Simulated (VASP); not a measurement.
# MgS (Niningerite): Mg into a neighbouring Mg vacancy, part 4 of 5

Wanted: the minimum-energy path in MgS (Niningerite) for this move: Mg into a neighbouring Mg vacancy. The start is a cell from a database of measured crystal structures.

VASP 6.6.1; PBEsol; plane waves and PAW (S, Mg).

So far. Step 3 (Relax the start): The run ended after 7 ionic steps, 0.559 eV below its first step, once the forces on the free atoms met EDIFFG = -0.05. Step 4 (Relax the end): The run ended after 8 ionic steps, 0.670 eV below its first step, once the forces on the free atoms met EDIFFG = -0.05.

## (5) Nudged elastic band

Images on a straight line between the ends relax across the path, while springs keep them spaced along it.

This cell carries charge -2, set by NELECT and balanced by a uniform background.

File INCAR:

```
SYSTEM = Mg26S27
PREC = Normal
ENCUT = 280
EDIFF = 1E-05
NELM = 120
ISMEAR = 0
SIGMA = 0.05
LREAL = Auto
ALGO = Fast
GGA = PS
NELECT = 216
NBANDS = 150
LWAVE = .FALSE.
LCHARG = .FALSE.
NCORE = 2
LASPH = .TRUE.
IMAGES = 3
SPRING = -5
IBRION = 1
POTIM = 0.3
NSW = 50
EDIFFG = -0.05
ISYM = 0
ISIF = 0
```

File POSCAR:

```
Mg26S27
1.0
    0.0000000000      7.7690246511      7.7690246511
    7.7690246511      0.0000000000      7.7690246511
    7.7690246511      7.7690246511      0.0000000000
S Mg
27 26
Direct
    0.1663503567      0.1670297191      0.1682622349
    0.1667928852      0.1667746461      0.4990513501
    0.1710610020      0.1711444424      0.8291564959
    0.1664586160      0.4980869365      0.1678324698
    0.1634060450      0.4997127007      0.5006600383
    0.1641148422      0.4999928634      0.8355662703
    0.1711550727      0.8278967509      0.1722786461
    0.1639342653      0.8356994088      0.4998734809
    0.1720077762      0.8276343542      0.8272556750
    0.4977410452      0.1670568665      0.1678143036
    0.4987489880      0.1651350912      0.5004327386
    0.4986461167      0.1643981733      0.8361736863
    0.4994316144      0.5002989101      0.1646092158
    0.4993586596      0.4999772133      0.5001646245
    0.4996069647      0.4992924526      0.8358706811
    0.4997498000      0.8352043641      0.1649843026
    0.5005659952      0.8349690809      0.4997977074
    0.5013859551      0.8321736134      0.8331066434
    0.8273634910      0.1721657807      0.1722253944
    0.8345357949      0.1641803852      0.5008108019
    0.8273343336      0.1711947540      0.8290583920
    0.8349892458      0.4998001638      0.1649260582
    0.8347411362      0.4992241737      0.5007280910
    0.8327290412      0.5014132798      0.8332088138
    0.8285566926      0.8280317880      0.1716428879
    0.8315922626      0.8326643525      0.5023447992
    0.8322749304      0.8328386425      0.8325600021
    0.9987385243      0.0000358481      0.3264057874
    0.9997745079      0.9996046578      0.6742506344
    0.9999263319      0.3254448447      0.0006834749
    0.9977049268      0.3334590230      0.3346726355
    0.9994221092      0.3248842664      0.6753429676
    0.9998281515      0.6739717231      0.9995923306
    0.9990660274      0.6738537434      0.3267881089
    0.0013672337      0.6664776870      0.6658992031
    0.3255880038      0.9994607476      0.0009652111
    0.3338443689      0.9980276973      0.3343516560
    0.3262704386      0.9993751389      0.6740963006
    0.3332533293      0.3334087999      0.9992959670
    0.3332543474      0.3341251304      0.3339871242
    0.3298993385      0.3317223342      0.6692893233
    0.3251103763      0.6741111569      0.0001298314
    0.3310484073      0.6680432590      0.3318424716
    0.3320520280      0.6682924125      0.6672748444
    0.6733021874      0.9994212369      0.0006012200
    0.6737326066      0.9999703571      0.3261491028
    0.6645014366      0.0021618343      0.6664648138
    0.6735224863      0.3262577421      0.0000889724
    0.6674250352      0.3319161327      0.3321868329
    0.6674598703      0.3307560953      0.6692484617
    0.6658872484      0.6661808108      0.0017716307
    0.6688417813      0.6681834819      0.3314125161
    0.6661032035      0.6647537163      0.6669912185
```

File KPOINTS:

```
Automatic mesh
0
Gamma
2 2 2
0 0 0
```

File 00/POSCAR:

```
Mg26S27
1.0
    0.0000000000      7.7690246511      7.7690246511
    7.7690246511      0.0000000000      7.7690246511
    7.7690246511      7.7690246511      0.0000000000
S Mg
27 26
Direct
    0.1663503567      0.1670297191      0.1682622349
    0.1667928852      0.1667746461      0.4990513501
    0.1710610020      0.1711444424      0.8291564959
    0.1664586160      0.4980869365      0.1678324698
    0.1634060450      0.4997127007      0.5006600383
    0.1641148422      0.4999928634      0.8355662703
    0.1711550727      0.8278967509      0.1722786461
    0.1639342653      0.8356994088      0.4998734809
    0.1720077762      0.8276343542      0.8272556750
    0.4977410452      0.1670568665      0.1678143036
    0.4987489880      0.1651350912      0.5004327386
    0.4986461167      0.1643981733      0.8361736863
    0.4994316144      0.5002989101      0.1646092158
    0.4993586596      0.4999772133      0.5001646245
    0.4996069647      0.4992924526      0.8358706811
    0.4997498000      0.8352043641      0.1649843026
    0.5005659952      0.8349690809      0.4997977074
    0.5013859551      0.8321736134      0.8331066434
    0.8273634910      0.1721657807      0.1722253944
    0.8345357949      0.1641803852      0.5008108019
    0.8273343336      0.1711947540      0.8290583920
    0.8349892458      0.4998001638      0.1649260582
    0.8347411362      0.4992241737      0.5007280910
    0.8327290412      0.5014132798      0.8332088138
    0.8285566926      0.8280317880      0.1716428879
    0.8315922626      0.8326643525      0.5023447992
    0.8322749304      0.8328386425      0.8325600021
    0.9987385243      0.0000358481      0.3264057874
    0.9997745079      0.9996046578      0.6742506344
    0.9999263319      0.3254448447      0.0006834749
    0.9977049268      0.3334590230      0.3346726355
    0.9994221092      0.3248842664      0.6753429676
    0.9998281515      0.6739717231      0.9995923306
    0.9990660274      0.6738537434      0.3267881089
    0.0013672337      0.6664776870      0.6658992031
    0.3255880038      0.9994607476      0.0009652111
    0.3338443689      0.9980276973      0.3343516560
    0.3262704386      0.9993751389      0.6740963006
    0.3332533293      0.3334087999      0.9992959670
    0.3332543474      0.3341251304      0.3339871242
    0.3298993385      0.3317223342      0.6692893233
    0.3251103763      0.6741111569      0.0001298314
    0.3310484073      0.6680432590      0.3318424716
    0.3320520280      0.6682924125      0.6672748444
    0.6733021874      0.9994212369      0.0006012200
    0.6737326066      0.9999703571      0.3261491028
    0.6645014366      0.0021618343      0.6664648138
    0.6735224863      0.3262577421      0.0000889724
    0.6674250352      0.3319161327      0.3321868329
    0.6674598703      0.3307560953      0.6692484617
    0.6658872484      0.6661808108      0.0017716307
    0.6688417813      0.6681834819      0.3314125161
    0.6661032035      0.6647537163      0.6669912185
```

File 01/POSCAR:

```
Mg26S27
1.0
    0.0000000000      7.7690246511      7.7690246511
    7.7690246511      0.0000000000      7.7690246511
    7.7690246511      7.7690246511      0.0000000000
S Mg
27 26
Direct
    0.1674704476      0.1679927820      0.1669050379
    0.1667853696      0.1668199016      0.4996415860
    0.1700620357      0.1701518395      0.8296901771
    0.1656782919      0.4985510061      0.1684097261
    0.1643425770      0.4993208840      0.5006553239
    0.1639480919      0.4999407566      0.8350853016
    0.1712248920      0.8279036971      0.1697911454
    0.1656094152      0.8336534157      0.5013528248
    0.1697687152      0.8294668662      0.8291897191
    0.4980741075      0.1664053566      0.1682040742
    0.4984619286      0.1656382302      0.5006477296
    0.4987669918      0.1647495927      0.8356118243
    0.4997328649      0.4998871986      0.1657216000
    0.4995447282      0.5000246096      0.4993870342
    0.4994233208      0.4996399197      0.8353089972
    0.5000839064      0.8346393789      0.1651826069
    0.4999921191      0.8351592157      0.4994495340
    0.5009295059      0.8331221349      0.8332329067
    0.8275904731      0.1717611915      0.1696786464
    0.8328371222      0.1660214374      0.5020932470
    0.8293169132      0.1696343206      0.8300118562
    0.8344732295      0.5000763030      0.1649979760
    0.8347516158      0.4995578565      0.4998569456
    0.8332965203      0.5009969460      0.8332215180
    0.8292645126      0.8291954422      0.1703812767
    0.8304571963      0.8317204080      0.5030824131
    0.8320640239      0.8329369809      0.8334310645
    0.9989090048     -0.0001164075      0.2467442848
    0.9998816999      0.9995138567      0.6707890207
    0.9999491944      0.3253429348      0.0023310452
    0.9980587128      0.3315812171      0.3345043308
    0.9991182440      0.3272520429      0.6731469131
    1.0000537964      0.6718988761      0.9996522311
    0.9990733561      0.6739814027      0.3284358287
    0.0005702681      0.6682335923      0.6645453659
    0.3257289462      0.9996970801      0.0024566999
    0.3317896135      0.9982395553      0.3343290612
    0.3278732380      0.9989855568      0.6727010659
    0.3323112394      0.3330554319      1.0003198166
    0.3333232022      0.3339209146      0.3336045218
    0.3308891992      0.3323307036      0.6686647148
    0.3267609436      0.6725066100      0.0008334657
    0.3298306820      0.6693053303      0.3322344035
    0.3316035993      0.6682301358      0.6668531916
    0.6713023958      1.0002386712      0.0003244736
    0.6733694834      0.9999037828      0.3281955200
    0.6665305600      0.0018166033      0.6649888493
    0.6722985178      0.3273381157      0.0005010491
    0.6691538532      0.3302249150      0.3325103674
    0.6676596585      0.3311003477      0.6680688230
    0.6658599436      0.6660892488      0.0011656615
    0.6680502119      0.6677231347      0.3320737257
    0.6663994106      0.6657515164      0.6664366994
```

File 02/POSCAR:

```
Mg26S27
1.0
    0.0000000000      7.7690246511      7.7690246511
    7.7690246511      0.0000000000      7.7690246511
    7.7690246511      7.7690246511      0.0000000000
S Mg
27 26
Direct
    0.1685905384      0.1689558449      0.1655478409
    0.1667778541      0.1668651570      0.5002318219
    0.1690630694      0.1691592366      0.8302238584
    0.1648979678      0.4990150757      0.1689869824
    0.1652791091      0.4989290674      0.5006506095
    0.1637813416      0.4998886499      0.8346043329
    0.1712947112      0.8279106433      0.1673036447
    0.1672845650      0.8316074226      0.5028321688
    0.1675296541      0.8312993783      0.8311237631
    0.4984071698      0.1657538467      0.1685938448
    0.4981748693      0.1661413693      0.5008627206
    0.4988878669      0.1651010121      0.8350499624
    0.5000341154      0.4994754870      0.1668339842
    0.4997307969      0.5000720058      0.4986094438
    0.4992396769      0.4999873868      0.8347473134
    0.5004180129      0.8340743936      0.1653809111
    0.4994182430      0.8353493506      0.4991013607
    0.5004730566      0.8340706564      0.8333591700
    0.8278174552      0.1713566024      0.1671318985
    0.8311384495      0.1678624896      0.5033756920
    0.8312994929      0.1680738871      0.8309653204
    0.8339572131      0.5003524422      0.1650698938
    0.8347620954      0.4998915392      0.4989858002
    0.8338639994      0.5005806123      0.8332342221
    0.8299723325      0.8303590964      0.1691196656
    0.8293221300      0.8307764634      0.5038200270
    0.8318531174      0.8330353194      0.8343021269
    0.9990794852     -0.0002686631      0.1670827823
    0.9999888920      0.9994230556      0.6673274070
    0.9999720569      0.3252410250      0.0039786155
    0.9984124988      0.3297034112      0.3343360262
    0.9988143788      0.3296198194      0.6709508586
    1.0002794414      0.6698260291      0.9997121316
    0.9990806848      0.6741090620      0.3300835485
   -0.0002266975      0.6699894976      0.6631915288
    0.3258698886      0.9999334126      0.0039481888
    0.3297348582      0.9984514132      0.3343064664
    0.3294760374      0.9985959747      0.6713058312
    0.3313691494      0.3327020640      1.0013436662
    0.3333920571      0.3337166987      0.3332219193
    0.3318790600      0.3329390730      0.6680401063
    0.3284115108      0.6709020631      0.0015371000
    0.3286129567      0.6705674016      0.3326263354
    0.3311551706      0.6681678592      0.6664315387
    0.6693026042      1.0010561056      0.0000477271
    0.6730063601      0.9998372086      0.3302419373
    0.6685596834      0.0014713723      0.6635128848
    0.6710745492      0.3284184893      0.0009131258
    0.6708826711      0.3285336972      0.3328339020
    0.6678594467      0.3314446000      0.6668891844
    0.6658326388      0.6659976868      0.0005596923
    0.6672586426      0.6672627876      0.3327349352
    0.6666956176      0.6667493164      0.6658821802
```

File 03/POSCAR:

```
Mg26S27
1.0
    0.0000000000      7.7690246511      7.7690246511
    7.7690246511      0.0000000000      7.7690246511
    7.7690246511      7.7690246511      0.0000000000
S Mg
27 26
Direct
    0.1697106293      0.1699189078      0.1641906438
    0.1667703386      0.1669104125      0.5008220578
    0.1680641031      0.1681666336      0.8307575396
    0.1641176438      0.4994791453      0.1695642387
    0.1662156412      0.4985372508      0.5006458951
    0.1636145913      0.4998365432      0.8341233642
    0.1713645305      0.8279175894      0.1648161440
    0.1689597148      0.8295614295      0.5043115128
    0.1652905930      0.8331318904      0.8330578072
    0.4987402320      0.1651023368      0.1689836154
    0.4978878100      0.1666445084      0.5010777116
    0.4990087420      0.1654524315      0.8344881004
    0.5003353659      0.4990637754      0.1679463685
    0.4999168656      0.5001194021      0.4978318535
    0.4990560330      0.5003348538      0.8341856295
    0.5007521194      0.8335094084      0.1655792154
    0.4988443668      0.8355394854      0.4987531874
    0.5000166074      0.8350191780      0.8334854334
    0.8280444374      0.1709520132      0.1645851506
    0.8294397768      0.1697035418      0.5046581371
    0.8332820726      0.1665134536      0.8319187845
    0.8334411968      0.5006285815      0.1651418117
    0.8347725750      0.5002252220      0.4981146548
    0.8344314786      0.5001642786      0.8332469262
    0.8306801525      0.8315227505      0.1678580544
    0.8281870636      0.8298325188      0.5045576410
    0.8316422108      0.8331336578      0.8351731894
    0.9992499656     -0.0004209187      0.0874212797
    1.0000960840      0.9993322545      0.6638657934
    0.9999949194      0.3251391152      0.0056261858
    0.9987662847      0.3278256054      0.3341677215
    0.9985105136      0.3319875959      0.6687548040
    1.0005050863      0.6677531821      0.9997720321
    0.9990880134      0.6742367213      0.3317312683
   -0.0010236631      0.6717454028      0.6618376916
    0.3260108309      1.0001697452      0.0054396776
    0.3276801028      0.9986632712      0.3342838716
    0.3310788368      0.9982063926      0.6699105966
    0.3304270594      0.3323486960      1.0023675159
    0.3334609120      0.3335124828      0.3328393168
    0.3328689207      0.3335474424      0.6674154978
    0.3300620780      0.6692975162      0.0022407342
    0.3273952314      0.6718294730      0.3330182673
    0.3307067420      0.6681055826      0.6660098858
    0.6673028127      1.0018735400     -0.0002290193
    0.6726432368      0.9997706344      0.3322883546
    0.6705888068      0.0011261413      0.6620369204
    0.6698505806      0.3294988629      0.0013252024
    0.6726114890      0.3268424795      0.3331574366
    0.6680592349      0.3317888524      0.6657095457
    0.6658053339      0.6659061248     -0.0000462769
    0.6664670732      0.6668024404      0.3333961448
    0.6669918246      0.6677471165      0.6653276611
```

File 04/POSCAR:

```
Mg26S27
1.0
    0.0000000000      7.7690246511      7.7690246511
    7.7690246511      0.0000000000      7.7690246511
    7.7690246511      7.7690246511      0.0000000000
S Mg
27 26
Direct
    0.1708307202      0.1708819707      0.1628334468
    0.1667628230      0.1669556680      0.5014122937
    0.1670651368      0.1671740307      0.8312912209
    0.1633373197      0.4999432149      0.1701414950
    0.1671521732      0.4981454341      0.5006411807
    0.1634478410      0.4997844364      0.8336423955
    0.1714343498      0.8279245356      0.1623286433
    0.1706348647      0.8275154364      0.5057908567
    0.1630515320      0.8349644024      0.8349918513
    0.4990732943      0.1644508269      0.1693733860
    0.4976007506      0.1671476474      0.5012927026
    0.4991296171      0.1658038509      0.8339262384
    0.5006366164      0.4986520639      0.1690587527
    0.5001029342      0.5001667984      0.4970542632
    0.4988723891      0.5006823209      0.8336239456
    0.5010862258      0.8329444232      0.1657775197
    0.4982704907      0.8357296202      0.4984050140
    0.4995601582      0.8359676995      0.8336116967
    0.8282714195      0.1705474240      0.1620384026
    0.8277411041      0.1715445940      0.5059405821
    0.8352646522      0.1649530202      0.8328722487
    0.8329251805      0.5009047207      0.1652137295
    0.8347830546      0.5005589048      0.4972435094
    0.8349989577      0.4997479448      0.8332596304
    0.8313879725      0.8326864047      0.1665964432
    0.8270519973      0.8288885743      0.5052952549
    0.8314313043      0.8332319962      0.8360442518
    0.9994204461     -0.0005731743      0.0077597772
    1.0002032760      0.9992414534      0.6604041797
    1.0000177819      0.3250372053      0.0072737561
    0.9991200707      0.3259477995      0.3339994168
    0.9982066484      0.3343553724      0.6665587495
    1.0007307312      0.6656803351      0.9998319326
    0.9990953421      0.6743643806      0.3333789881
   -0.0018206287      0.6735013081      0.6604838544
    0.3261517733      1.0004060777      0.0069311665
    0.3256253474      0.9988751292      0.3342612768
    0.3326816362      0.9978168105      0.6685153619
    0.3294849695      0.3319953280      1.0033913655
    0.3335297668      0.3333082670      0.3324567144
    0.3338587815      0.3341558118      0.6667908893
    0.3317126453      0.6676929693      0.0029443685
    0.3261775061      0.6730915443      0.3334101992
    0.3302583133      0.6680433059      0.6655882330
    0.6653030211      1.0026909743     -0.0005057657
    0.6722801136      0.9997040601      0.3343347718
    0.6726179302      0.0007809103      0.6605609559
    0.6686266121      0.3305792365      0.0017372791
    0.6743403070      0.3251512618      0.3334809711
    0.6682590231      0.3321331048      0.6645299070
    0.6657780291      0.6658145628     -0.0006522461
    0.6656755038      0.6663420932      0.3340573544
    0.6672880317      0.6687449166      0.6647731420
```

Potentials, in the order of the species: S and Mg (PBE family, release 64).

The run is started by

```sh
> mpirun -np 6 vasp_std
```

The program printed:

```text
[banner, memory and clock lines left out]
running    6 mpi-ranks, on    1 nodes
 each image running on    2 cores
[...]
01/POSCAR found :  2 types and      53 ions
 [... a notice as in an earlier step ...]

 LDA part: xc-table for (Slater+PW92), standard interpolation
[...]
00/POSCAR found :  2 types and      53 ions
[...]
04/POSCAR found :  2 types and      53 ions
 POSCAR, INCAR and KPOINTS ok, starting setup
[...]
entering main loop
       N       E                     dE             d eps       ncg     rms          rms(c)
DAV:   1     0.711529219492E+03    0.71153E+03   -0.59459E+04  2440   0.737E+02
DAV:   2    -0.164445876448E+03   -0.87598E+03   -0.83945E+03  3048   0.165E+02
DAV:   3    -0.238179290193E+03   -0.73733E+02   -0.73325E+02  2944   0.518E+01
DAV:   4    -0.239508258000E+03   -0.13290E+01   -0.13258E+01  3008   0.817E+00
BRMIX: very serious problems
 the old and the new charge density differ
 old charge density:   214.00000 new  215.99998
DAV:   5    -0.239538689392E+03   -0.30431E-01   -0.30412E-01  2944   0.119E+00BRMIX: very serious problems
 the old and the new charge density differ
 old charge density:   214.00000 new  215.99998
BRMIX: very serious problems
 the old and the new charge density differ
 old charge density:   214.00000 new  215.99998
    0.227E+01
RMM:   6    -0.229617131890E+03    0.99216E+01   -0.18468E+01  2400   0.632E+00    0.160E+01
RMM:   7    -0.228702834578E+03    0.91430E+00   -0.13028E+01  2400   0.536E+00    0.939E+00
RMM:   8    -0.228705756481E+03   -0.29219E-02   -0.31467E+00  2400   0.288E+00    0.521E+00
RMM:   9    -0.228513969751E+03    0.19179E+00   -0.51719E-01  2400   0.123E+00    0.532E-01
RMM:  10    -0.228520647145E+03   -0.66774E-02   -0.89366E-02  2400   0.519E-01    0.242E-01
RMM:  11    -0.228520964470E+03   -0.31733E-03   -0.89861E-03  2407   0.202E-01    0.569E-02
RMM:  12    -0.228521308308E+03   -0.34384E-03   -0.32120E-03  2671   0.931E-02    0.379E-02
RMM:  13    -0.228521335942E+03   -0.27634E-04   -0.21723E-04  2404   0.324E-02    0.307E-02
RMM:  14    -0.228521340530E+03   -0.45879E-05   -0.72966E-05  2177   0.169E-02
   1 F= -.22852134E+03 E0= -.22852134E+03  d E =-.228521E+03
[... from here on, the cycles between the ionic steps are left out ...]
   2 F= -.22919358E+03 E0= -.22919358E+03  d E =-.672237E+00
   3 F= -.22938421E+03 E0= -.22938421E+03  d E =-.190637E+00
   4 F= -.22950517E+03 E0= -.22950517E+03  d E =-.120951E+00
   5 F= -.22957720E+03 E0= -.22957720E+03  d E =-.720357E-01
   6 F= -.22961312E+03 E0= -.22961312E+03  d E =-.359173E-01
   7 F= -.22964095E+03 E0= -.22964095E+03  d E =-.278343E-01
   8 F= -.22965410E+03 E0= -.22965410E+03  d E =-.131474E-01
   9 F= -.22966117E+03 E0= -.22966117E+03  d E =-.706806E-02
  10 F= -.22967016E+03 E0= -.22967016E+03  d E =-.898884E-02
  11 F= -.22967647E+03 E0= -.22967647E+03  d E =-.631153E-02
  12 F= -.22968083E+03 E0= -.22968083E+03  d E =-.435852E-02
  13 F= -.22968504E+03 E0= -.22968504E+03  d E =-.421301E-02
  14 F= -.22968879E+03 E0= -.22968879E+03  d E =-.374664E-02
  15 F= -.22969127E+03 E0= -.22969127E+03  d E =-.248243E-02
 BRION: g(F)=  0.206E-02 g(S)=  0.000E+00
 BRIONS problems: POTIM should be increased
 retain N=  1 mean eig=12.16
 eig:  12.157
 reached required accuracy - stopping structural energy minimisation
```

Wall time 23 min (6 MPI ranks of Intel Xeon Platinum 8259CL at 2.50GHz (Skylake/Cascade Lake), shared host); peak memory 2 GiB.

(Part 4 of 5 ends here.)

[Lines on the potential files, build, host, timing and source positions are cut from VASP's logs without a mark.]

[Logs are printed without paths, hosts, clocks, repeated set-up lines and the standing remarks that a program may print on its own settings, such as how far it seeks lower states.]

[Hosts, paths, dates, database ids (printed as entryN), source tags and the programs' standing remarks are cut or masked in the printed files.]

[Runs that stopped without an error message from VASP are left out.]
